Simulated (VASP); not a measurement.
```
LiH
1.0
    0.00000     1.99919     1.99919
    1.99919     0.00000     1.99919
    1.99919     1.99919     0.00000
Li H
1 1
Direct
  0.00000   0.00000   0.00000
  0.50000   0.50000   0.50000
```

Computed with PBE GGA, VASP's PBE PAW potentials (set 64) (plane waves; VASP). Settings: 600 eV cut-off, 10×10×10 Γ-centred mesh, Gaussian smearing of 0.050 eV, potentials Li_sv H.

Each row applies one change to this cell, which was relaxed at other settings and keeps the small stress of the first row; at a fixed cut-off the stress holds a Pulay part, so it need not integrate to ΔE exactly. Stress is in GPa, positive when the cell is compressed; gaps are those on the k-mesh, and 0.00 means metallic.

```tsv
change	ΔE (meV/atom)	σxx	σyy	σzz	largest shear component, with its sign (GPa)	gap (eV)
none	0.0	0.01	0.01	0.01	0.00	2.97
shear strain γ_yz = -0.5 %	0.0	0.01	0.01	0.01	0.24	2.97
shear strain γ_yz = +3.0 %	1.1	-0.03	0.04	0.04	-1.47	2.97
biaxial strain of -1.5 % in the xz plane	1.5	1.59	0.39	1.59	0.00	2.77
biaxial strain of -0.5 % in the yz plane	0.2	0.13	0.51	0.51	0.00	2.91
shear strain γ_yz = -2.0 %	0.5	-0.01	0.02	0.02	0.98	2.97
uniaxial strain of -1.0 % along x	0.3	0.89	0.13	0.13	0.00	2.87
uniaxial strain of -3.0 % along z	(withheld)	(withheld)	(withheld)	(withheld)	(withheld)	(withheld)
```

Problem. What belongs in the gaps?

Solution. 
- uniaxial strain of -3.0 % along z, ΔE (meV/atom): 2.4
- uniaxial strain of -3.0 % along z, σxx: 0.41
- uniaxial strain of -3.0 % along z, σyy: 0.41
- uniaxial strain of -3.0 % along z, σzz: 2.92
- uniaxial strain of -3.0 % along z, largest shear component, with its sign (GPa): 0.00
- uniaxial strain of -3.0 % along z, gap (eV): 2.66

Failed runs are left out, and for metals the shear rows, which the mesh's noise covers.

The compound is LiH in the rock salt structure.
